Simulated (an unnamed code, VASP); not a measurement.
## YPb in VASP and in the unnamed code

```xyz
2
Lattice="0.0000 3.0783 3.0783 3.0783 0.0000 3.0783 3.0783 3.0783 0.0000" Properties=species:S:1:pos:R:3 pbc="T T T"
Pb    0.0000    0.0000    0.0000
Y     3.0783    3.0783    3.0783
```

The cell was built by a generator and needn't be a form met in nature.

Alike in both runs: task single point; functional PBE; k mesh 8 × 8 × 8; no spin polarisation.

|  | VASP | unnamed code |
| --- | --- | --- |
| version | VASP 6.6.1 | unnamed code |
| potentials or method | VASP PAW PBE potentials, release 64 (Pb_d, Y_sv) | PAW plane waves |
| plane-wave cutoff (eV) | 520 | 420 |
| occupations | fermi-dirac, width 0.1 eV | fermi-dirac |
| valence electrons in the cell | 25 | 25 |

```csv
,VASP,unnamed code,unnamed code less VASP
gap on the k mesh at the Fermi level (eV),none,none,-
pressure (GPa),4.4,4.5,+0.08
```

A gap of «none» marks a metal or a gap that the smearing closes.

Spin-orbit coupling is left out, which matters for the levels of Pb.

Cost of the runs:

|  | VASP | unnamed code |
| --- | --- | --- |
| wall time | not given | 3 s |
| run on | 1 core | 1 thread |
| processor | Intel Xeon 6975P-C (Granite Rapids) | Arm Neoverse N1 |
| launch command | `mpirun -np 1 vasp_std > vasp.out` | `dft run input.yaml --threads 1 --pin off --max-ram 2560MiB --backend cpu --events-out ev --progress --plain --runs-dir out` |

Each time is that of a single run on a shared host, so it is rough. A run may also have computed things that aren't shown. The unnamed code was a development build. These times show the scale of the cost.
